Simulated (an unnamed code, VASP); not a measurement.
# WSe2: VASP beside the unnamed code, part 2 of 3

One calculation is typed for both programs; each brings its own data sets. How far apart do they land? The cell is taken from a series of runs on this material, whose earlier steps may have relaxed, scaled, displaced or heated it; both programs get it as it stands.

VASP 6.6.1 and the unnamed code.

So far: Starting point; VASP: zone-centre phonons, PBEsol with D3(BJ).

### Step 2. VASP: zone-centre phonons, PBEsol with D3(BJ) (continued)

Level of this step: PBEsol with D3(BJ), no spin polarisation; plane waves and PAW (W, Se) (VASP).

OUTCAR, selected parts (step 2):

```text
ion  position               nearest neighbor table
   1  0.333  0.667  0.176-   4 2.51   4 2.51   4 2.51   5 2.51   5 2.51   5 2.51
   2  0.667  0.333  0.286-   7 2.51   7 2.51   7 2.51   6 2.51   6 2.51   6 2.51
   3  0.333  0.667  0.396-   9 2.51   9 2.51   9 2.51   8 2.51   8 2.51   8 2.51
   4  0.667  0.333  0.146-   1 2.51   1 2.51   1 2.51
   5  0.667  0.333  0.206-   1 2.51   1 2.51   1 2.51
   6  0.333  0.667  0.257-   2 2.51   2 2.51   2 2.51
   7  0.333  0.667  0.316-   2 2.51   2 2.51   2 2.51
   8  0.667  0.333  0.367-   3 2.51   3 2.51   3 2.51
   9  0.667  0.333  0.426-   3 2.51   3 2.51   3 2.51

  LATTYP: Found a hexagonal cell.
 ALAT       =     3.2337920188
 C/A-ratio  =    17.4408255299

 Subroutine GETGRP returns: Found 12 space group operations
 (whereof  6 operations were pure point group operations)

The static configuration has the point symmetry C_3v.
 The point group associated with its full space group is D_3h.

 Found     12 irreducible k-points:

   k-points           NKPTS =     12   k-points in BZ     NKDIM =     12   number of bands    NBANDS=     36

   dimension x,y,z NGX =    28 NGY =   28 NGZ =  480
   dimension x,y,z NGXF=    56 NGYF=   56 NGZF=  960

   ENCUT  =  600.0 eV  44.10 Ry    6.64 a.u.   6.46  6.46112.64*2*pi/ulx,y,z

   NELECT =      54.0000    total number of electrons

 k-points in reciprocal lattice and weights: Automatic mesh
   0.00000000  0.00000000  0.00000000       0.012
   0.11111111  0.00000000  0.00000000       0.074
   0.22222222 -0.00000000  0.00000000       0.074
   0.33333333  0.00000000  0.00000000       0.074
   0.44444444 -0.00000000  0.00000000       0.074
   0.11111111  0.11111111  0.00000000       0.074
   0.22222222  0.11111111  0.00000000       0.148
   0.33333333  0.11111111  0.00000000       0.148
   0.44444444  0.11111111  0.00000000       0.074
   0.22222222  0.22222222  0.00000000       0.074
   0.33333333  0.22222222  0.00000000       0.148
   0.33333333  0.33333333  0.00000000       0.025

 Edisp (eV)   -3.70517

 average (electrostatic) potential at core
       1 -46.8138       2 -46.8103       3 -46.7983       4 -59.6025       5 -59.6406
       6 -59.6345       7 -59.6361       8 -59.6229       9 -59.5868

 E-fermi :  -0.6953

 k-point     1 :       0.0000    0.0000    0.0000
  band No.  band energies     occupation
    ...
     23      -2.6056      2.00000
     24      -2.6056      2.00000
     25      -2.3644      2.00000
     26      -1.4640      2.00000
     27      -1.2120      2.00000
     28       1.5100      0.00000
     29       1.5100      0.00000
     30       1.5440      0.00000
     31       1.5440      0.00000
     32       1.6249      0.00000
    ...

 k-point     2 :       0.1111    0.0000    0.0000
  band No.  band energies     occupation
    ...
     23      -2.7570      2.00000
     24      -2.4905      2.00000
     25      -2.3209      2.00000
     26      -1.6626      2.00000
     27      -1.5542      2.00000
     28       1.0309      0.00000
     29       1.1070      0.00000
     30       1.1948      0.00000
     31       1.2362      0.00000
     32       1.3143      0.00000
    ...

 k-point     3 :       0.2222   -0.0000    0.0000
  band No.  band energies     occupation
    ...
     23      -3.0970      2.00000
     24      -2.7943      2.00000
     25      -2.5280      2.00000
     26      -2.4055      2.00000
     27      -2.3825      2.00000
     28       0.1968      0.00000
     29       0.4804      0.00000
     30       0.8320      0.00000
     31       0.8768      0.00000
     32       1.0519      0.00000
    ...

 Edisp (eV)   -3.70554

[...]
-----------------------------------------------------------------------------------
    total drift:                                0.000001     -0.000000     -0.000002

  FREE ENERGIE OF THE ION-ELECTRON SYSTEM (eV)
  ---------------------------------------------------
  free  energy   TOTEN  =       -73.5822805023 eV

  energy  without entropy=      -73.5822805023  energy(sigma->0) =      -73.58228050

 Eigenvectors and eigenvalues of the dynamical matrix
 ----------------------------------------------------

   1 f  =    9.410562 THz    59.128306 2PiTHz  313.902565 cm-1    38.918940 meV
             X         Y         Z           dx          dy          dz
     -0.000000  1.867031  9.939542    -0.000000    0.000000   -0.344747
      1.616896  0.933515 16.150000    -0.000000   -0.000000    0.459758
     -0.000000  1.867031 22.360458     0.000000    0.000000   -0.344747
      1.616896  0.933515  8.258125     0.000000   -0.000000    0.262780
      1.616896  0.933515 11.621644     0.000000   -0.000000    0.274524
     -0.000000  1.867031 14.469992     0.000000    0.000000   -0.362000
     -0.000000  1.867031 17.830008     0.000000    0.000000   -0.362000
      1.616896  0.933515 20.678356     0.000000    0.000000    0.274524
      1.616896  0.933515 24.041875    -0.000000   -0.000000    0.262780

   2 f  =    9.389172 THz    58.993908 2PiTHz  313.189068 cm-1    38.830478 meV
             X         Y         Z           dx          dy          dz
     -0.000000  1.867031  9.939542    -0.000000    0.000000   -0.478144
      1.616896  0.933515 16.150000    -0.000000   -0.000000    0.000000
     -0.000000  1.867031 22.360458    -0.000000   -0.000000    0.478144
      1.616896  0.933515  8.258125     0.000000   -0.000000    0.369297
      1.616896  0.933515 11.621644     0.000000   -0.000000    0.367137
     -0.000000  1.867031 14.469992     0.000000    0.000000   -0.014448
     -0.000000  1.867031 17.830008     0.000000    0.000000    0.014448
      1.616896  0.933515 20.678356     0.000000    0.000000   -0.367137
      1.616896  0.933515 24.041875     0.000000    0.000000   -0.369297

   3 f  =    9.360154 THz    58.811581 2PiTHz  312.221124 cm-1    38.710468 meV
             X         Y         Z           dx          dy          dz
     -0.000000  1.867031  9.939542    -0.000000    0.000000   -0.331656
      1.616896  0.933515 16.150000    -0.000000   -0.000000   -0.491282
     -0.000000  1.867031 22.360458     0.000000    0.000000   -0.331656
      1.616896  0.933515  8.258125     0.000000   -0.000000    0.260287
      1.616896  0.933515 11.621644     0.000000   -0.000000    0.243306
     -0.000000  1.867031 14.469992     0.000000    0.000000    0.377331
     -0.000000  1.867031 17.830008     0.000000    0.000000    0.377331
      1.616896  0.933515 20.678356    -0.000000   -0.000000    0.243306
      1.616896  0.933515 24.041875    -0.000000   -0.000000    0.260287

   4 f  =    7.753992 THz    48.719770 2PiTHz  258.645338 cm-1    32.067920 meV
             X         Y         Z           dx          dy          dz
     -0.000000  1.867031  9.939542     0.000000   -0.000000    0.019921
      1.616896  0.933515 16.150000     0.000000   -0.000000   -0.000000
     -0.000000  1.867031 22.360458     0.000000    0.000000   -0.019921
      1.616896  0.933515  8.258125    -0.000000    0.000000   -0.283583
      1.616896  0.933515 11.621644    -0.000000    0.000000    0.288385
     -0.000000  1.867031 14.469992    -0.000000    0.000000   -0.579670
     -0.000000  1.867031 17.830008    -0.000000    0.000000    0.579670
      1.616896  0.933515 20.678356     0.000000   -0.000000   -0.288385
      1.616896  0.933515 24.041875    -0.000000   -0.000000    0.283583

   5 f  =    7.636433 THz    47.981126 2PiTHz  254.723997 cm-1    31.581736 meV
             X         Y         Z           dx          dy          dz
     -0.000000  1.867031  9.939542    -0.000000    0.000000   -0.005919
      1.616896  0.933515 16.150000    -0.000000    0.000000    0.028774
     -0.000000  1.867031 22.360458    -0.000000   -0.000000   -0.005919
      1.616896  0.933515  8.258125     0.000000   -0.000000    0.493831
      1.616896  0.933515 11.621644     0.000000   -0.000000   -0.505649
     -0.000000  1.867031 14.469992     0.000000   -0.000000   -0.001075
     -0.000000  1.867031 17.830008     0.000000   -0.000000   -0.001075
      1.616896  0.933515 20.678356     0.000000    0.000000   -0.505649
      1.616896  0.933515 24.041875     0.000000    0.000000    0.493831

   6 f  =    7.577849 THz    47.613030 2PiTHz  252.769838 cm-1    31.339452 meV
             X         Y         Z           dx          dy          dz
     -0.000000  1.867031  9.939542     0.000000   -0.000000   -0.006476
      1.616896  0.933515 16.150000     0.000000   -0.000000    0.000000
     -0.000000  1.867031 22.360458    -0.000000   -0.000000    0.006476
      1.616896  0.933515  8.258125    -0.000000    0.000000   -0.405146
      1.616896  0.933515 11.621644    -0.000000    0.000000    0.415013
     -0.000000  1.867031 14.469992    -0.000000    0.000000    0.404449
     -0.000000  1.867031 17.830008    -0.000000    0.000000   -0.404449
      1.616896  0.933515 20.678356     0.000000    0.000000   -0.415013
      1.616896  0.933515 24.041875     0.000000    0.000000    0.405146

   7 f  =    7.502615 THz    47.140323 2PiTHz  250.260312 cm-1    31.028310 meV
             X         Y         Z           dx          dy          dz
     -0.000000  1.867031  9.939542     0.000000   -0.446653    0.000000
      1.616896  0.933515 16.150000     0.000000   -0.250809   -0.000000
     -0.000000  1.867031 22.360458     0.000000   -0.446653   -0.000000
      1.616896  0.933515  8.258125    -0.000000    0.344862    0.000000
      1.616896  0.933515 11.621644    -0.000000    0.337141   -0.000000
     -0.000000  1.867031 14.469992    -0.000000    0.190933   -0.000000
     -0.000000  1.867031 17.830008    -0.000000    0.190933    0.000000
      1.616896  0.933515 20.678356    -0.000000    0.337141    0.000000
      1.616896  0.933515 24.041875    -0.000000    0.344862   -0.000000

   8 f  =    7.502615 THz    47.140323 2PiTHz  250.260312 cm-1    31.028310 meV
             X         Y         Z           dx          dy          dz
     -0.000000  1.867031  9.939542    -0.446653   -0.000000    0.000000
      1.616896  0.933515 16.150000    -0.250809   -0.000000   -0.000000
     -0.000000  1.867031 22.360458    -0.446653   -0.000000   -0.000000
      1.616896  0.933515  8.258125     0.344862    0.000000    0.000000
      1.616896  0.933515 11.621644     0.337141    0.000000   -0.000000
     -0.000000  1.867031 14.469992     0.190933    0.000000   -0.000000
     -0.000000  1.867031 17.830008     0.190933    0.000000    0.000000
      1.616896  0.933515 20.678356     0.337141    0.000000    0.000000
      1.616896  0.933515 24.041875     0.344862    0.000000   -0.000000

   9 f  =    7.501067 THz    47.130596 2PiTHz  250.208675 cm-1    31.021908 meV
             X         Y         Z           dx          dy          dz
     -0.000000  1.867031  9.939542     0.000002   -0.480188   -0.000000
      1.616896  0.933515 16.150000     0.000000   -0.000000    0.000000
     -0.000000  1.867031 22.360458    -0.000002    0.480188   -0.000000
      1.616896  0.933515  8.258125    -0.000001    0.370759   -0.000000
      1.616896  0.933515 11.621644    -0.000001    0.363257    0.000000
     -0.000000  1.867031 14.469992     0.000000   -0.001200    0.000000
     -0.000000  1.867031 17.830008    -0.000000    0.001200   -0.000000
      1.616896  0.933515 20.678356     0.000001   -0.363257   -0.000000
      1.616896  0.933515 24.041875     0.000001   -0.370759    0.000000

  10 f  =    7.501067 THz    47.130596 2PiTHz  250.208675 cm-1    31.021908 meV
             X         Y         Z           dx          dy          dz
     -0.000000  1.867031  9.939542     0.480188    0.000002   -0.000000
      1.616896  0.933515 16.150000    -0.000000   -0.000000   -0.000000
     -0.000000  1.867031 22.360458    -0.480188   -0.000002   -0.000000
      1.616896  0.933515  8.258125    -0.370759   -0.000001    0.000000
      1.616896  0.933515 11.621644    -0.363257   -0.000001   -0.000000
     -0.000000  1.867031 14.469992     0.001200    0.000000   -0.000000
    [... 204 further lines ...]
     -0.000000  1.867031 17.830008    -0.004400   -0.276841    0.000000
      1.616896  0.933515 20.678356    -0.004414   -0.277749    0.000000
      1.616896  0.933515 24.041875    -0.004415   -0.277815    0.000000

 ELASTIC MODULI CONTR FROM IONIC RELAXATION (kBar)
 Direction    XX          YY          ZZ          XY          YZ          ZX
 --------------------------------------------------------------------------------
 XX        -175.4511   -111.5740   -380.9459     -0.0000     -0.0000     -0.0000
 YY        -111.5740   -175.4511   -380.9459     -0.0000     -0.0000      0.0000
 ZZ        -380.9459   -380.9459  -1063.6639     -0.0000     -0.0000     -0.0000
 XY          -0.0000     -0.0000     -0.0000    -31.9385      0.0000     -0.0000
 YZ          -0.0000      0.0000     -0.0000      0.0000   -512.1857     -0.0000
 ZX          -0.0000      0.0000     -0.0000     -0.0000     -0.0000   -512.1851
 --------------------------------------------------------------------------------

 total charge
# of ion       s       p       d       tot
------------------------------------------
    1        0.545   0.650   4.268   5.464
    2        0.544   0.645   4.262   5.451
    3        0.545   0.650   4.268   5.464
    4        1.476   2.357   0.073   3.907
    5        1.479   2.352   0.078   3.909
    6        1.479   2.348   0.077   3.905
    7        1.479   2.348   0.077   3.905
    8        1.479   2.352   0.078   3.909
    9        1.476   2.357   0.073   3.907
--------------------------------------------------
tot         10.503  16.060  13.256  39.819

[... 3 further parts left out ...]
```

This run has no spin polarisation, so a moment on W, if there is one, isn't seen. The last energy, forces, stress and levels in OUTCAR belong to the last displaced cell, not to the cell of POSCAR. The data set W keeps the semicore shell frozen, which is cheaper and a little less accurate.

Levels, forces or a CONTCAR printed for this step are those of its last displaced cell, not of the structure at rest.

(Part 2 of 3 ends here.)

[Lines on the potential files, build, host, timing and source positions are cut from VASP's logs without a mark.]

[Logs are printed without paths, hosts, clocks, repeated set-up lines and the standing remarks that a program may print on its own settings, such as how far it seeks lower states.]

[Hosts, paths, dates, database ids (printed as entryN), source tags and the programs' standing remarks are cut or masked in the printed files.]

[VASP runs that did not converge can be left out without a line of their own.]
